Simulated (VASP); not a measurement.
Energy against volume of ZrN (rock salt). Level of theory: vdW-DF-cx, VASP's PBE PAW potentials (set 64) (plane waves; VASP).

| V (Å³/atom) | E (eV/atom) |
|---|---|
| 11.176 | -8.49420 |
| 11.533 | -8.52499 |
| 11.890 | -8.53488 |
| 12.246 | -8.52696 |
| 12.603 | -8.50385 |

Task: Fit a third-order Birch-Murnaghan equation of state.

Result: 
```yaml
volume_per_atom: 11.90 Å³/atom
bulk_modulus: 265 GPa
pressure_derivative_of_the_bulk_modulus: 4.31
lattice_constant_a: 4.566 Å
```

The compound is ZrN in the rock salt structure. It was relaxed first.
